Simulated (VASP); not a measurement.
These are PBEsol GGA, VASP's PBE PAW potentials (set 64) (plane waves; VASP) values and carry that method's errors.

Input for VASP

POSCAR:
```
ZnSnP2
1
   -2.8103219366     2.8103219366     5.6404771799
    2.8103219366    -2.8103219366     5.6404771799
    2.8103219366     2.8103219366    -5.6404771799
Zn Sn P
2 2 4
Direct
  0.7500000000   0.2500000000   0.5000000000
  0.0000000000   1.0000000000   1.0000000000
  0.2500000000   0.7500000000   0.5000000000
  0.5000000000   0.5000000000   1.0000000000
  0.1010501959   0.1250000000   0.4760501959
  0.6489498041   0.6250000000   0.5239498041
  0.3750000000   0.8989498041   0.0239498041
  0.8750000000   0.3510501959   0.9760501959
```

KPOINTS:
```
k-points along high-symmetry lines
10
Line-mode
Reciprocal
  0.000000   0.000000   0.000000 ! GAMMA
  0.000000   0.000000   0.500000 ! X

  0.000000   0.000000   0.500000 ! X
  0.250000   0.250000   0.250000 ! P

  0.250000   0.250000   0.250000 ! P
  0.000000   0.500000   0.000000 ! N

  0.000000   0.500000   0.000000 ! N
  0.000000   0.000000   0.000000 ! GAMMA

  0.000000   0.000000   0.000000 ! GAMMA
  0.500000   0.500000  -0.500000 ! M

  0.500000   0.500000  -0.500000 ! M
  0.314373   0.685627  -0.314373 ! S

 -0.314373   0.314373   0.314373 ! S_0
  0.000000   0.000000   0.000000 ! GAMMA

  0.000000   0.000000   0.500000 ! X
 -0.128745   0.128745   0.500000 ! R

  0.500000   0.500000  -0.128745 ! G
  0.500000   0.500000  -0.500000 ! M
```

INCAR:
```
! general
SYSTEM =ZnSnP2
PREC   =Accurate
ENCUT  =400
LREAL  =F
LASPH  =T
ICHARG =11

! electronic loop
EDIFF  =1E-7
NELM   =100
ALGO   =Normal
LMAXMIX=4

! smearing
ISMEAR =0
SIGMA  =0.05

! functional
GGA    =PS

! output
LWAVE  =F
LCHARG =F
LORBIT =11
```

POTCAR, in this order: Zn Sn_d P (PBE.64 set). Program: vasp_std. Read from the step before: CHGCAR.

The run wrote:

**OUTCAR**
```
 ion  position               nearest neighbor table
   1  0.750  0.250  0.500-   8 2.36   6 2.36   7 2.36   5 2.36
   2  0.000  0.000  0.000-   5 2.36   6 2.36   7 2.36   8 2.36
   3  0.250  0.750  0.500-   8 2.52   6 2.52   7 2.52   5 2.52
   4  0.500  0.500  0.000-   5 2.52   7 2.52   6 2.52   8 2.52
   5  0.101  0.125  0.476-   2 2.36   1 2.36   4 2.52   3 2.52
   6  0.649  0.625  0.524-   1 2.36   2 2.36   3 2.52   4 2.52
   7  0.375  0.899  0.024-   1 2.36   2 2.36   4 2.52   3 2.52
   8  0.875  0.351  0.976-   1 2.36   2 2.36   3 2.52   4 2.52
  LATTYP: Found a body centered tetragonal cell.
 ALAT       =     5.6206438732
 C/A-ratio  =     2.0070573077
 Subroutine PRICEL returns:
 Original cell was already a primitive cell.
 Subroutine GETGRP returns: Found  8 space group operations
The static configuration has the point symmetry S_4 .
 The point group associated with its full space group is D_2d.
The dynamic configuration has the point symmetry S_4 .
 Subroutine INISYM returns: Found  8 space group operations
   k-points           NKPTS =     90   k-points in BZ     NKDIM =     90   number of bands    NBANDS=     43
   number of dos      NEDOS =    301   number of ions     NIONS =      8
   total plane-waves  NPLWV = 110592
   dimension x,y,z NGX =    48 NGY =   48 NGZ =   48
   dimension x,y,z NGXF=    96 NGYF=   96 NGZF=   96
   ions per type =               2   2   4
   PREC   = accura    normal or accurate (medium, high low for compatibility)
   ISTART =      0    job   : 0-new  1-cont  2-samecut
   ICHARG =     11    charge: 1-file 2-atom 10-const
   ISPIN  =      1    spin polarized calculation?
   LNONCOLLINEAR =      F non collinear calculations
   LSORBIT =      F    spin-orbit coupling
   INIWAV =      1    electr: 0-lowe 1-rand  2-diag
   ENCUT  =  400.0 eV  29.40 Ry    5.42 a.u.  11.25 11.25 11.25*2*pi/ulx,y,z
   NELM   =    100;   NELMIN=  2; NELMDL= -5     # of ELM steps
   EDIFF  = 0.1E-06   stopping-criterion for ELM
   LREAL  =      F    real-space projection
   NLSPLINE    = F    spline interpolate recip. space projectors
   LMAXMIX     =    4 max onsite mixed and CHGCAR
   VOSKOWN=      0    Vosko Wilk Nusair interpolation
   EDIFFG = 0.1E-05   stopping-criterion for IOM
   NSW    =      0    number of steps for IOM
   NBLOCK =      1;   KBLOCK =      1    inner block; outer block
   IBRION =     -1    ionic relax: 0-MD 1-quasi-New 2-CG
   NFREE  =      0    steps in history (QN), initial steepest desc. (CG)
   ISIF   =      2    stress and relaxation
   ISYM   =      2    0-nonsym 1-usesym 2-fastsym
   TEIN   =    0.0    initial temperature
   TEBEG  =    0.0;   TEEND  =   0.0 temperature during run
   SMASS  =  -3.00    Nose mass-parameter (am)
   PSTRESS=    0.0 pullay stress
   NELECT =      72.0000    total number of electrons
   EFERMI =   0.00;   METHOD = LEGACY
   ISMEAR =     0;   SIGMA  =   0.05  broadening in eV -4-tet -1-fermi 0-gaus
   IALGO  =     38    algorithm
   LDIAG  =      T    sub-space diagonalisation (order eigenvalues)
   IMIX   =      4    mixing-type and parameters
     AMIX     =   0.40;   BMIX     =  1.00
     AMIX_MAG =   1.60;   BMIX_MAG =  1.00
     AMIN     =   0.10
   GGA     = PS    functional components
   VOSKOWN =     0    Vosko Wilk Nusair interpolation
   LHFCALC =     F    Hartree Fock is set to
   LHFONE  =     F    Hartree Fock one center treatment
   AEXX    =    0.0000 exact exchange contribution
   IVDW    =     0    specifies the selected vdW correction
   LEPSILON=     F    determine dielectric tensor
   LRPA    =     F    only Hartree local field effects (RPA)
  energy-cutoff  :      400.00
  volume of cell :      178.19
      direct lattice vectors                 reciprocal lattice vectors
    -2.810321937  2.810321937  5.640477180     0.000000000  0.177915560  0.088644982
     2.810321937 -2.810321937  5.640477180     0.177915560  0.000000000  0.088644982
     2.810321937  2.810321937 -5.640477180     0.177915560  0.177915560  0.000000000
 k-point     1 :   0.0000 0.0000 0.0000  plane waves:    3243
 k-point     2 :   0.0000 0.0000 0.0556  plane waves:    3223
...
```

### OSZICAR
```
       N       E                     dE             d eps       ncg     rms          rms(c)
DAV:   1     0.598560393856E+03    0.59856E+03   -0.29348E+04  7775   0.181E+03
DAV:   2     0.551267832639E+02   -0.54343E+03   -0.53303E+03  7740   0.477E+02
DAV:   3    -0.302105370126E+02   -0.85337E+02   -0.83018E+02  8745   0.172E+02
DAV:   4    -0.347998556452E+02   -0.45893E+01   -0.45612E+01  9438   0.408E+01
DAV:   5    -0.349108250004E+02   -0.11097E+00   -0.11083E+00  9874   0.671E+00
DAV:   6    -0.349148212960E+02   -0.39963E-02   -0.39958E-02 10307   0.114E+00
DAV:   7    -0.349150325335E+02   -0.21124E-03   -0.21122E-03 11524   0.224E-01
DAV:   8    -0.349150345072E+02   -0.19737E-05   -0.19737E-05 10083   0.199E-02
DAV:   9    -0.349150345623E+02   -0.55114E-07   -0.55186E-07  8222   0.327E-03
   1 F= -.34915035E+02 E0= -.34915035E+02  d E =-.487560E-12
```

File OUTCAR:
```
 val. band max:        4.7533499982   @ k =   0.0000   0.0000   0.0000

 cond. band min:       5.5698675910   @ k =   0.0000   0.0000   0.0000



 k-point     1 :       0.0000    0.0000    0.0000
  band No.  band energies     occupation
      1     -16.7708      2.00000
      2     -16.7708      2.00000
      3     -16.7708      2.00000
      4     -16.7502      2.00000
      5     -16.7386      2.00000
      6     -16.7386      2.00000
      7     -16.7043      2.00000
      8     -16.7010      2.00000
      9     -16.6942      2.00000
     10     -16.6906      2.00000
     11      -7.6969      2.00000
     12      -5.2588      2.00000
     13      -5.2296      2.00000
     14      -5.2296      2.00000
     15      -3.1975      2.00000
     16      -2.1990      2.00000
     17      -2.1990      2.00000
     18      -2.1970      2.00000
     19      -2.1077      2.00000
     20      -2.0810      2.00000
     21      -2.0162      2.00000
     22      -1.9137      2.00000
     23      -1.8548      2.00000
     24      -1.8169      2.00000
     25      -1.8169      2.00000
     26      -1.6420      2.00000
     27      -0.4936      2.00000
     28       1.0498      2.00000
     29       1.0498      2.00000
     30       1.1897      2.00000
     31       1.2440      2.00000
     32       2.1475      2.00000
     33       2.1475      2.00000
     34       4.7407      2.00000
     35       4.7533      2.00000
     36       4.7533      2.00000
     37       5.5699      0.00000
     38       5.9995      0.00000
     39       6.2508      0.00000
     40       8.0336      0.00000
     41       8.0336      0.00000
     42       8.1656      0.00000
     43       9.0627      0.00000

 k-point     2 :       0.0000    0.0000    0.0556
  band No.  band energies     occupation
      1     -16.7716      2.00000
      2     -16.7707      2.00000
      3     -16.7697      2.00000
      4     -16.7503      2.00000
      5     -16.7389      2.00000
      6     -16.7388      2.00000
...
```

The density is held fixed in this step, so its total energy and stress have no physical meaning. Unless said otherwise, spin-orbit coupling is left out, though it shifts the bands of the heavy elements here.

The structure was generated: ZnSnP2 was put into the chalcopyrite type (I-42d), which need not be its known phase. It was relaxed first.
